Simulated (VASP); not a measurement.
VASP runs on Ti (hcp) share one base input (PBE GGA, plane waves, VASP's PBE PAW potentials (set 64)) and change the settings named in each case.

**INCAR**
```
SYSTEM = Ti
PREC = Accurate
ENCUT = 400
EDIFF = 1E-6
NELM = 100
ALGO = Normal
LREAL = .FALSE.
LASPH = .TRUE.
ISMEAR = 1
SIGMA = 0.1
GGA = PE
LMAXMIX = 4
LWAVE = .FALSE.
LCHARG = .FALSE.
ISIF = 2
```

KPOINTS:
```
Regular mesh
0
Gamma
12 12 7
```

File POSCAR:
```
Ti
1
    1.5174530000    -2.6045350000     0.0000000000
    1.5174530000     2.6045350000     0.0000000000
    0.0000000000     0.0000000000     4.5527490000
Ti
2
Direct
  0.3333330000   0.6666670000   0.2500000000
  0.6736160000   0.3402820000   0.7500000000
```

POTCAR, in this order: Ti_sv (PBE.64 set). Program: vasp_std.

| change | E(σ→0) (eV/atom) | pressure (GPa) |
|---|---|---|
| base run | -7.8106 | -4.32 |
| ENCUT = 520, POTCAR Ti_pv (PBE.64 set) | -7.7845 | [?] |
| ENCUT = 520, POTCAR Ti (PBE.64 set) | -7.7383 | [?] |
| ENCUT = 520 | -7.8184 | -3.62 |
| ENCUT = 800 | -7.8190 | -3.58 |

Problem. What belongs in the gaps?

Solution. 
- ENCUT = 520, POTCAR Ti (PBE.64 set), pressure (GPa): -5.12
- ENCUT = 520, POTCAR Ti_pv (PBE.64 set), pressure (GPa): -3.63

Energies of different potentials or functionals have different zeros.  The base run's pressure lies -0.74 GPa from that at 800 eV (Pulay error).

Left out are runs that ran out of time, are held back, or changed the cell or the kind of run, fixed moments of cells without a moment, rows past the twelfth, gaps on odd meshes, pressures of charged cells and columns that move by less than the noise.

The compound is Ti in the hcp structure. The cell was not relaxed at this level, it is distorted from the ideal structure.
